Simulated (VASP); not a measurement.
Output of a VASP run:

**OSZICAR**
```
       N       E                     dE             d eps       ncg     rms          rms(c)
DAV:   1     0.130498254000E+03    0.13050E+03   -0.96662E+03  2888   0.142E+03
DAV:   2    -0.170116454639E+02   -0.14751E+03   -0.13992E+03  3380   0.372E+02
DAV:   3    -0.239072899584E+02   -0.68956E+01   -0.68030E+01  3952   0.778E+01
DAV:   4    -0.241806098291E+02   -0.27332E+00   -0.27304E+00  3900   0.141E+01
DAV:   5    -0.241858795026E+02   -0.52697E-02   -0.52668E-02  3892   0.176E+00    0.238E+01
DAV:   6    -0.211508336869E+02    0.30350E+01   -0.15333E+01  3504   0.321E+01    0.102E+01
DAV:   7    -0.210785596609E+02    0.72274E-01   -0.99684E-01  3800   0.811E+00    0.687E+00
DAV:   8    -0.210558566825E+02    0.22703E-01   -0.18419E-01  3368   0.403E+00    0.972E-01
DAV:   9    -0.210513730508E+02    0.44836E-02   -0.43632E-02  3780   0.138E+00    0.443E-01
DAV:  10    -0.210510481583E+02    0.32489E-03   -0.38077E-03  3364   0.705E-01    0.200E-01
DAV:  11    -0.210510353732E+02    0.12785E-04   -0.23699E-04  3320   0.187E-01    0.356E-02
DAV:  12    -0.210510327389E+02    0.26343E-05   -0.51722E-06  4164   0.248E-02    0.113E-02
DAV:  13    -0.210510324643E+02    0.27456E-06   -0.70378E-07  3404   0.955E-03    0.119E-03
DAV:  14    -0.210510325127E+02   -0.48366E-07   -0.35542E-08  1956   0.229E-03
   1 F= -.21051033E+02 E0= -.21051033E+02  d E =0.000000E+00
```

OUTCAR:
```
------------------------ aborting loop because EDIFF is reached ----------------------------------------
  FORCE on cell =-STRESS in cart. coord.  units (eV):
  Direction    XX          YY          ZZ          XY          YZ          ZX
  --------------------------------------------------------------------------------------
  Total        0.0032582      0.0032582      0.0032582      0.0000000      0.0000000      0.0000000
  in kB        0.2217397      0.2217397      0.2217397      0.0000000      0.0000000      0.0000000
  external PRESSURE =       0.2217397 kB  Pullay stress =       0.0000000 kB
  volume of cell :       23.54
      direct lattice vectors                 reciprocal lattice vectors
     0.000000000  2.274762714  2.274762714    -0.219803146  0.219803146  0.219803146
     2.274762714  0.000000000  2.274762714     0.219803146 -0.219803146  0.219803146
     2.274762714  2.274762714  0.000000000     0.219803146  0.219803146 -0.219803146
  FREE ENERGIE OF THE ION-ELECTRON SYSTEM (eV)
  ---------------------------------------------------
  free  energy   TOTEN  =       -21.0510325127 eV

  energy  without entropy=      -21.0510325127  energy(sigma->0) =      -21.05103251

 total charge

# of ion       s       p       d       tot
------------------------------------------
    1        2.167   6.037   1.707   9.911
    2        1.237   2.473   0.000   3.710
--------------------------------------------------
tot          3.404   8.510   1.707  13.621
```
(Selected blocks of OUTCAR.)

POSCAR:
```
ZrN
1
   -0.0000000000     2.2747627143     2.2747627143
    2.2747627143    -0.0000000000     2.2747627143
    2.2747627143     2.2747627143     0.0000000000
Zr N
1 1
Direct
  0.0000000000   0.0000000000   0.0000000000
  0.5000000000   0.5000000000   0.5000000000
```

**Question.** Reconstruct the remaining input files.

**Answer.** Several could match; the one computed here: the input of the run itself, AM05 GGA, plane waves, VASP's PBE PAW potentials (set 64).

**KPOINTS**
```
Automatic mesh
0
Gamma
15 15 15
```

**INCAR**
```
# general
SYSTEM =ZrN
PREC   =Accurate
ENCUT  =520
LREAL  =.FALSE.   # projection in real space or not
LASPH  =.TRUE.

# electronic loop
EDIFF  =1E-7   # SCF stop (eV)
NELM   =100   # most electronic steps
ALGO   =Normal   # blocked Davidson
LMAXMIX=4

# smearing
ISMEAR =-5

# functional
GGA    =AM   # AM05

# ions
ISIF   =2   # forces and stress, cell fixed

# output
LWAVE  =.FALSE.
LCHARG =.TRUE.
LORBIT =11
NEDOS  =601
```

POTCAR, in this order: Zr_sv N (PBE.64 set). Program: vasp_std.

For a metal the tetrahedron method with Blöchl corrections gives inexact stress and forces.

The compound is ZrN in the rock salt structure. It was relaxed first. The electron count is odd and the run is not spin-polarised, which forces a metal.
